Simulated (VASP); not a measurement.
A cell of AlB2 (AlB2 type) near equilibrium:

```
AlB2
1.0
    1.50316    -2.60355     0.00000
    1.50316     2.60355     0.00000
    0.00000     0.00000     3.29222
Al B
1 2
Direct
  0.00000   0.00000   0.00000
  0.33333   0.66667   0.50000
  0.66667   0.33333   0.50000
```

Level of theory: PBE GGA, VASP's PBE PAW potentials (set 64) (plane waves; VASP).

| run | ΔE (meV/atom) | σxx | σyy | σzz | largest shear component, with its sign (GPa) | largest force (eV/Å) |
|---|---|---|---|---|---|---|
| as it is | 0.0 | 0.41 | 0.41 | 0.00 | 0.00 | 0.000 |
| after one change | 11.5 | 11.02 | 11.02 | 6.72 | 0.00 | 0.000 |
Stress is in GPa, positive when the cell is compressed.

Task: Which change was made?
A) atom 1 (Al) moved by 0.200 Å along x
B) biaxial strain of -1.0 % in the xz plane with the ions relaxed
C) isotropic strain of -1.5 %
D) isotropic strain of +4.0 %

Result: C, isotropic strain of -1.5 %

The compound is AlB2 in the AlB2 type structure. The electron count is odd and the run is not spin-polarised, which forces a metal.
